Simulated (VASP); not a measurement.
OSZICAR of a VASP run on GaP (zinc blende):

**OSZICAR**
```
       N       E                     dE             d eps       ncg     rms          rms(c)
DAV:   1     0.711654183602E+02    0.71165E+02   -0.82925E+03   754   0.166E+03
DAV:   2    -0.430799233466E+01   -0.75473E+02   -0.73256E+02   849   0.292E+02
DAV:   3    -0.930014472616E+01   -0.49922E+01   -0.49756E+01   934   0.682E+01
DAV:   4    -0.938394853978E+01   -0.83804E-01   -0.83777E-01   933   0.985E+00
DAV:   5    -0.938568864890E+01   -0.17401E-02   -0.17400E-02   933   0.115E+00    0.412E+00
DAV:   6    -0.914794651451E+01    0.23774E+00   -0.46810E-01  1144   0.124E+01    0.271E+00
DAV:   7    -0.912368429207E+01    0.24262E-01   -0.10911E-01   958   0.238E+00    0.110E+00
DAV:   8    -0.912385126521E+01   -0.16697E-03   -0.14121E-02   882   0.176E+00    0.151E-01
DAV:   9    -0.912422905506E+01   -0.37779E-03   -0.15939E-03   952   0.690E-01    0.927E-02
DAV:  10    -0.912429657843E+01   -0.67523E-04   -0.13269E-04  1088   0.122E-01    0.465E-02
DAV:  11    -0.912437256023E+01   -0.75982E-04   -0.11611E-04   814   0.112E-01    0.708E-03
DAV:  12    -0.912437170443E+01    0.85580E-06   -0.47169E-06   949   0.353E-02
   1 F= -.91243717E+01 E0= -.91243717E+01  d E =-.912437E+01
```

Which electronic solver shows in the log?

It is blocked Davidson (ALGO = Normal, or the opening steps of other solvers). The INCAR had ALGO = Normal.

Can the final energy be trusted as converged?

The calculation finished and met its thresholds. It stopped with EDIFF = 1E-6, NELM = 100, NSW = 60 and EDIFFG = -0.01 after 1 ionic step (PBE GGA, plane waves, VASP's PBE PAW potentials (set 64)).

The compound is GaP in the zinc blende structure. It was relaxed first. The start is the result of an earlier pass.
